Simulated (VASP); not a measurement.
OSZICAR of a VASP run on Zn$_{37}$O$_{36}$:

OSZICAR:
```
...
RMM:   6    -0.316370668248E+03   -0.95440E-04   -0.13931E-03  1596   0.651E-02    0.101E-01
RMM:   7    -0.316370601582E+03    0.66666E-04   -0.23896E-04  1603   0.326E-02    0.516E-02
RMM:   8    -0.316370609391E+03   -0.78083E-05   -0.11018E-04  1441   0.176E-02    0.231E-02
RMM:   9    -0.316370604406E+03    0.49851E-05   -0.19751E-05  1036   0.928E-03
   6 F= -.31637060E+03 E0= -.31637060E+03  d E =-.902148E-01  mag=     1.0000
       N       E                     dE             d eps       ncg     rms          rms(c)
DAV:   1    -0.316352010911E+03    0.18598E-01   -0.13174E+01  1664   0.664E+00    0.659E-01
RMM:   2    -0.316379772545E+03   -0.27762E-01   -0.29842E-01  1592   0.111E+00    0.479E-01
RMM:   3    -0.316381745114E+03   -0.19726E-02   -0.38241E-02  1594   0.402E-01    0.239E-01
RMM:   4    -0.316381593073E+03    0.15204E-03   -0.39733E-03  1614   0.147E-01    0.189E-01
RMM:   5    -0.316381405238E+03    0.18783E-03   -0.10223E-03  1594   0.729E-02    0.870E-02
RMM:   6    -0.316381428210E+03   -0.22971E-04   -0.34308E-04  1556   0.324E-02    0.505E-02
RMM:   7    -0.316381413230E+03    0.14980E-04   -0.53209E-05  1220   0.151E-02    0.270E-02
RMM:   8    -0.316381415670E+03   -0.24396E-05   -0.30605E-05  1113   0.925E-03
   7 F= -.31638142E+03 E0= -.31638142E+03  d E =-.101026E+00  mag=     1.0000
       N       E                     dE             d eps       ncg     rms          rms(c)
DAV:   1    -0.316392346986E+03   -0.10934E-01   -0.11334E+01  1672   0.626E+00    0.457E-01
RMM:   2    -0.316405329827E+03   -0.12983E-01   -0.14116E-01  1593   0.800E-01    0.317E-01
RMM:   3    -0.316406191237E+03   -0.86141E-03   -0.17686E-02  1594   0.284E-01    0.169E-01
RMM:   4    -0.316406109361E+03    0.81876E-04   -0.19423E-03  1596   0.107E-01    0.117E-01
RMM:   5    -0.316406041021E+03    0.68340E-04   -0.50837E-04  1594   0.520E-02    0.448E-02
RMM:   6    -0.316406054611E+03   -0.13591E-04   -0.15201E-04  1535   0.232E-02    0.244E-02
RMM:   7    -0.316406049387E+03    0.52249E-05   -0.33694E-05  1074   0.120E-02
   8 F= -.31640605E+03 E0= -.31640605E+03  d E =-.246337E-01  mag=     1.0000
       N       E                     dE             d eps       ncg     rms          rms(c)
DAV:   1    -0.316395177783E+03    0.10877E-01   -0.19343E+01  1624   0.818E+00    0.597E-01
RMM:   2    -0.316417464882E+03   -0.22287E-01   -0.24231E-01  1593   0.105E+00    0.413E-01
RMM:   3    -0.316418945820E+03   -0.14809E-02   -0.30445E-02  1594   0.373E-01    0.223E-01
RMM:   4    -0.316418806293E+03    0.13953E-03   -0.34223E-03  1596   0.144E-01    0.155E-01
RMM:   5    -0.316418684371E+03    0.12192E-03   -0.89617E-04  1594   0.694E-02    0.593E-02
RMM:   6    -0.316418707990E+03   -0.23619E-04   -0.27236E-04  1593   0.307E-02    0.322E-02
RMM:   7    -0.316418698587E+03    0.94035E-05   -0.59019E-05  1171   0.159E-02
   9 F= -.31641870E+03 E0= -.31641870E+03  d E =-.372829E-01  mag=     1.0000
       N       E                     dE             d eps       ncg     rms          rms(c)
DAV:   1    -0.316415633277E+03    0.30747E-02   -0.14491E+01  1632   0.703E+00    0.558E-01
RMM:   2    -0.316433855768E+03   -0.18222E-01   -0.19393E-01  1594   0.909E-01    0.374E-01
RMM:   3    -0.316435128776E+03   -0.12730E-02   -0.24061E-02  1594   0.321E-01    0.196E-01
RMM:   4    -0.316435057323E+03    0.71453E-04   -0.25050E-03  1596   0.117E-01    0.129E-01
RMM:   5    -0.316435000113E+03    0.57210E-04   -0.61869E-04  1592   0.579E-02    0.472E-02
RMM:   6    -0.316435019504E+03   -0.19391E-04   -0.17051E-04  1540   0.252E-02    0.250E-02
RMM:   7    -0.316435014512E+03    0.49918E-05   -0.38235E-05  1103   0.127E-02
  10 F= -.31643501E+03 E0= -.31643501E+03  d E =-.163159E-01  mag=     1.0000
       N       E                     dE             d eps       ncg     rms          rms(c)
DAV:   1    -0.316433739347E+03    0.12802E-02   -0.20852E+00  1680   0.266E+00    0.208E-01
RMM:   2    -0.316436371896E+03   -0.26325E-02   -0.27948E-02  1595   0.344E-01    0.142E-01
RMM:   3    -0.316436555354E+03   -0.18346E-03   -0.34564E-03  1594   0.121E-01    0.747E-02
RMM:   4    -0.316436542565E+03    0.12789E-04   -0.34870E-04  1592   0.425E-02    0.499E-02
RMM:   5    -0.316436534855E+03    0.77103E-05   -0.86823E-05  1436   0.210E-02
  11 F= -.31643653E+03 E0= -.31643653E+03  d E =-.178363E-01  mag=     1.0000
       N       E                     dE             d eps       ncg     rms          rms(c)
DAV:   1    -0.316418005520E+03    0.18537E-01   -0.14832E+01  1624   0.718E+00    0.627E-01
RMM:   2    -0.316446291944E+03   -0.28286E-01   -0.30390E-01  1593   0.107E+00    0.335E-01
RMM:   3    -0.316448113185E+03   -0.18212E-02   -0.37201E-02  1594   0.396E-01    0.183E-01
RMM:   4    -0.316448042304E+03    0.70882E-04   -0.37764E-03  1604   0.137E-01    0.144E-01
RMM:   5    -0.316447894922E+03    0.14738E-03   -0.97166E-04  1594   0.675E-02    0.431E-02
RMM:   6    -0.316447921052E+03   -0.26130E-04   -0.25618E-04  1548   0.306E-02    0.333E-02
RMM:   7    -0.316447914040E+03    0.70122E-05   -0.59590E-05  1194   0.149E-02
  12 F= -.31644791E+03 E0= -.31644791E+03  d E =-.113792E-01  mag=     1.0000
       N       E                     dE             d eps       ncg     rms          rms(c)
DAV:   1    -0.316441289970E+03    0.66311E-02   -0.38897E+00  1632   0.368E+00    0.314E-01
RMM:   2    -0.316448771196E+03   -0.74812E-02   -0.80178E-02  1594   0.548E-01    0.174E-01
RMM:   3    -0.316449241522E+03   -0.47033E-03   -0.97790E-03  1594   0.203E-01    0.975E-02
RMM:   4    -0.316449213958E+03    0.27564E-04   -0.98195E-04  1599   0.691E-02    0.760E-02
RMM:   5    -0.316449173402E+03    0.40556E-04   -0.26167E-04  1546   0.345E-02    0.232E-02
RMM:   6    -0.316449180552E+03   -0.71500E-05   -0.67343E-05  1294   0.157E-02
  13 F= -.31644918E+03 E0= -.31644918E+03  d E =-.126457E-01  mag=     1.0000
       N       E                     dE             d eps       ncg     rms          rms(c)
DAV:   1    -0.316423185468E+03    0.25988E-01   -0.17262E+01  1608   0.776E+00    0.670E-01
RMM:   2    -0.316455759208E+03   -0.32574E-01   -0.34880E-01  1592   0.116E+00    0.362E-01
RMM:   3    -0.316457757048E+03   -0.19978E-02   -0.41910E-02  1594   0.431E-01    0.206E-01
RMM:   4    -0.316457617778E+03    0.13927E-03   -0.42554E-03  1601   0.149E-01    0.146E-01
RMM:   5    -0.316457447058E+03    0.17072E-03   -0.11160E-03  1594   0.764E-02    0.506E-02
RMM:   6    -0.316457479557E+03   -0.32499E-04   -0.31413E-04  1553   0.342E-02    0.347E-02
RMM:   7    -0.316457468978E+03    0.10579E-04   -0.72001E-05  1257   0.167E-02    0.127E-02
RMM:   8    -0.316457472103E+03   -0.31256E-05   -0.21075E-05  1013   0.769E-03
  14 F= -.31645747E+03 E0= -.31645747E+03  d E =-.829155E-02  mag=     1.0000
       N       E                     dE             d eps       ncg     rms          rms(c)
DAV:   1    -0.316457082912E+03    0.38607E-03   -0.26815E-01  1784   0.967E-01    0.793E-02
RMM:   2    -0.316457575533E+03   -0.49262E-03   -0.52606E-03  1592   0.143E-01    0.455E-02
RMM:   3    -0.316457604259E+03   -0.28726E-04   -0.62542E-04  1567   0.525E-02    0.263E-02
RMM:   4    -0.316457601263E+03    0.29961E-05   -0.63675E-05  1385   0.176E-02
  15 F= -.31645760E+03 E0= -.31645760E+03  d E =-.842071E-02  mag=     1.0000
       N       E                     dE             d eps       ncg     rms          rms(c)
DAV:   1    -0.316452009108E+03    0.55952E-02   -0.44203E+00  1604   0.397E+00    0.347E-01
RMM:   2    -0.316460324988E+03   -0.83159E-02   -0.89709E-02  1592   0.604E-01    0.202E-01
RMM:   3    -0.316460863663E+03   -0.53867E-03   -0.11095E-02  1594   0.221E-01    0.111E-01
RMM:   4    -0.316460824440E+03    0.39222E-04   -0.11647E-03  1606   0.767E-02    0.777E-02
RMM:   5    -0.316460781051E+03    0.43389E-04   -0.29580E-04  1587   0.387E-02    0.287E-02
RMM:   6    -0.316460789581E+03   -0.85298E-05   -0.85867E-05  1443   0.176E-02
  16 F= -.31646079E+03 E0= -.31646079E+03  d E =-.318832E-02  mag=     1.0000
       N       E                     dE             d eps       ncg     rms          rms(c)
DAV:   1    -0.316460489720E+03    0.29133E-03   -0.14201E-01  1744   0.713E-01    0.645E-02
RMM:   2    -0.316460778056E+03   -0.28834E-03   -0.30929E-03  1592   0.111E-01    0.388E-02
RMM:   3    -0.316460796852E+03   -0.18796E-04   -0.37908E-04  1559   0.409E-02    0.220E-02
RMM:   4    -0.316460795646E+03    0.12064E-05   -0.42381E-05  1207   0.146E-02
  17 F= -.31646080E+03 E0= -.31646080E+03  d E =-.319438E-02  mag=     1.0000
       N       E                     dE             d eps       ncg     rms          rms(c)
DAV:   1    -0.316457010784E+03    0.37861E-02   -0.31829E+00  1628   0.337E+00    0.264E-01
RMM:   2    -0.316462089327E+03   -0.50785E-02   -0.54520E-02  1592   0.471E-01    0.150E-01
RMM:   3    -0.316462404118E+03   -0.31479E-03   -0.66274E-03  1593   0.173E-01    0.849E-02
RMM:   4    -0.316462384246E+03    0.19872E-04   -0.70136E-04  1605   0.600E-02    0.581E-02
RMM:   5    -0.316462361947E+03    0.22299E-04   -0.17317E-04  1555   0.297E-02    0.212E-02
RMM:   6    -0.316462367333E+03   -0.53864E-05   -0.49116E-05  1231   0.134E-02
  18 F= -.31646237E+03 E0= -.31646237E+03  d E =-.157169E-02  mag=     1.0000
       N       E                     dE             d eps       ncg     rms          rms(c)
DAV:   1    -0.316462280422E+03    0.81525E-04   -0.44824E-02  1776   0.401E-01    0.335E-02
RMM:   2    -0.316462360074E+03   -0.79652E-04   -0.84795E-04  1592   0.582E-02    0.196E-02
RMM:   3    -0.316462365261E+03   -0.51878E-05   -0.10258E-04  1421   0.214E-02    0.117E-02
RMM:   4    -0.316462365071E+03    0.19080E-06   -0.12149E-05   937   0.819E-03
  19 F= -.31646237E+03 E0= -.31646237E+03  d E =-.156942E-02  mag=     1.0000
```

Problem. Which electronic solver shows in the log?

Solution. Two show: each ionic step opens with blocked Davidson (DAV) and goes on with RMM-DIIS (RMM). The INCAR had ALGO = Fast.

Problem. How was spin treated?

Solution. Collinear spin (ISPIN = 2): the summary line carries one mag value, 1.00 μB in the cell.

Problem. Can the final energy be trusted as converged?

Solution. Self-consistency was reached. It stopped with EDIFF = 1E-5, NELM = 100, NSW = 60 and EDIFFG = -0.03 after 19 ionic steps (PBE GGA, plane waves, VASP's PBE PAW potentials (set 64)).  The cell is charged, with a uniform compensating background. The supercell is sampled at Γ alone, which is coarse: total energies, pressure and levels can be off, energies of defects by several tenths of an eV.

The cell is a supercell with a defect, built from ZnO (wurtzite): Zn_i, charge -1. The total moment is imposed (NUPDOWN = 1). With 661 electrons, an odd number, that is the lowest spin possible; this run doesn't test whether a higher spin lies lower in energy.
